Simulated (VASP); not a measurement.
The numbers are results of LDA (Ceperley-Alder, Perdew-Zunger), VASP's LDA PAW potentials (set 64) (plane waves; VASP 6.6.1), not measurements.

The input files of a VASP run:

File POSCAR:
```
Nb3Si
1
    5.0244900897    -0.0000000000     0.0000000000
   -0.0000000000     5.0244900897     0.0000000000
    0.0000000000    -0.0000000000     5.0244900897
Nb Si
6 2
Direct
  0.0000000000   0.5000000000   0.7500000000
  0.0000000000   0.5000000000   0.2500000000
  0.7500000000   0.0000000000   0.5000000000
  0.2500000000   0.0000000000   0.5000000000
  0.5000000000   0.7500000000   0.0000000000
  0.5000000000   0.2500000000   0.0000000000
  0.5000000000   0.5000000000   0.5000000000
  0.0000000000   0.0000000000   0.0000000000
```

### INCAR
```
SYSTEM = Nb3Si
PREC = Accurate
ENCUT = 400
EDIFF = 1E-7
NELM = 100
ALGO = Normal
LREAL = .FALSE.
LASPH = .TRUE.
ISMEAR = -5
LMAXMIX = 4
LWAVE = .FALSE.
LCHARG = .TRUE.
LORBIT = 11
NEDOS = 601
ISIF = 2
LEFG = .TRUE.
```

File KPOINTS:
```
kpoints
0
Gamma
7 7 7
0 0 0
```

POTCAR, in this order: Nb_sv Si (LDA.64 set). Program: vasp_std.

What does the run give for the energy per atom (σ→0), band gap (on the k-mesh)?

```
Quantity                                                     Value
------------------------  ----------------------------------------
energy per atom (σ→0)                              -10.337 eV/atom
band gap (on the k-mesh)  none (metal, semimetal or under 0.01 eV)
```

### OSZICAR
```
...
DAV:   9    -0.826949796158E+02   -0.20520E-02   -0.32963E-02  3056   0.115E+00    0.478E-01
DAV:  10    -0.826948788727E+02    0.10074E-03   -0.11466E-02  3064   0.687E-01    0.660E-02
DAV:  11    -0.826948990856E+02   -0.20213E-04   -0.75369E-04  3432   0.219E-01    0.348E-02
DAV:  12    -0.826948933620E+02    0.57236E-05   -0.43995E-05  3576   0.379E-02    0.532E-03
DAV:  13    -0.826948937948E+02   -0.43282E-06   -0.45514E-06  3400   0.114E-02    0.314E-03
DAV:  14    -0.826948936306E+02    0.16415E-06   -0.10265E-06  2872   0.653E-03    0.551E-04
DAV:  15    -0.826948936635E+02   -0.32807E-07   -0.85340E-08  1664   0.220E-03
   1 F= -.82694894E+02 E0= -.82694894E+02  d E =0.000000E+00
```

The structure comes from a computed database's Nb3Si entry (Pm-3n); how it stands against other phases isn't given here. It was relaxed first, which changed the volume by -6 %.
